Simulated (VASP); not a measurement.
VASP input:

KPOINTS:
```
Automatic mesh
0
Gamma
5 5 5
0 0 0
```

INCAR:
```
SYSTEM = Li2S
PREC = Accurate
ENCUT = 520
EDIFF = 1E-6
NELM = 100
ALGO = Normal
LREAL = .FALSE.
LASPH = .TRUE.
ISMEAR = 0
SIGMA = 0.05
GGA = PE
LWAVE = .FALSE.
LCHARG = .FALSE.
ISIF = 2
ISPIN = 2
MAGMOM = 1.0 1.0 1.0 1.0 1.0
```

File POSCAR:
```
Li2S
1
    0.0000000000     2.9172000000     2.9172000000
    2.9172000000     0.0000000000     2.9172000000
    2.9172000000     2.9172000000     0.0000000000
Li S
2 1
Direct
  0.2500000000   0.2500000000   0.2500000000
  0.7500000000   0.7500000000   0.7500000000
  0.0000000000   0.0000000000   0.0000000000
```

POTCAR, in this order: Li_sv S (PBE.64 set). Program: vasp_std.

Q: One choice in this input is risky. Which, and does it do harm here?

A: The risk: MAGMOM holds more values than there are atoms. Here it does no harm: the run (PBE GGA, plane waves, VASP's PBE PAW potentials (set 64)) converges to the same energy and pressure as with the safe setting.
File OSZICAR:
```
       N       E                     dE             d eps       ncg     rms          rms(c)
DAV:   1     0.468372186410E+02    0.46837E+02   -0.51960E+03   480   0.919E+02
DAV:   2    -0.260444417478E+01   -0.49442E+02   -0.47146E+02   576   0.199E+02
DAV:   3    -0.100432419704E+02   -0.74388E+01   -0.74016E+01   868   0.491E+01
DAV:   4    -0.102357024606E+02   -0.19246E+00   -0.19241E+00   656   0.108E+01
DAV:   5    -0.102419244775E+02   -0.62220E-02   -0.62217E-02   696   0.154E+00    0.140E+01
DAV:   6    -0.115553094806E+02   -0.13134E+01   -0.15766E+00   752   0.732E+00    0.682E+00
DAV:   7    -0.119438283512E+02   -0.38852E+00   -0.29698E-01   520   0.463E+00    0.254E+00
DAV:   8    -0.119581039133E+02   -0.14276E-01   -0.63534E-02   536   0.221E+00    0.120E+00
DAV:   9    -0.119659384372E+02   -0.78345E-02   -0.12489E-02   548   0.973E-01    0.369E-01
DAV:  10    -0.119692673883E+02   -0.33290E-02   -0.28452E-03   552   0.482E-01    0.218E-01
DAV:  11    -0.119697047455E+02   -0.43736E-03   -0.49956E-04   588   0.214E-01    0.133E-01
DAV:  12    -0.119701372673E+02   -0.43252E-03   -0.65467E-04   568   0.171E-01    0.455E-02
DAV:  13    -0.119701773523E+02   -0.40085E-04   -0.45284E-05   564   0.728E-02    0.115E-02
DAV:  14    -0.119701804755E+02   -0.31232E-05   -0.23534E-06   668   0.156E-02    0.576E-03
DAV:  15    -0.119701819361E+02   -0.14605E-05   -0.25495E-06   528   0.109E-02    0.300E-03
DAV:  16    -0.119701822698E+02   -0.33377E-06   -0.34195E-07   532   0.582E-03
   1 F= -.11970182E+02 E0= -.11970182E+02  d E =-.120579E-17  mag=    -0.0000
```

The compound is Li2S in the antifluorite structure. The cell was not relaxed at this level.
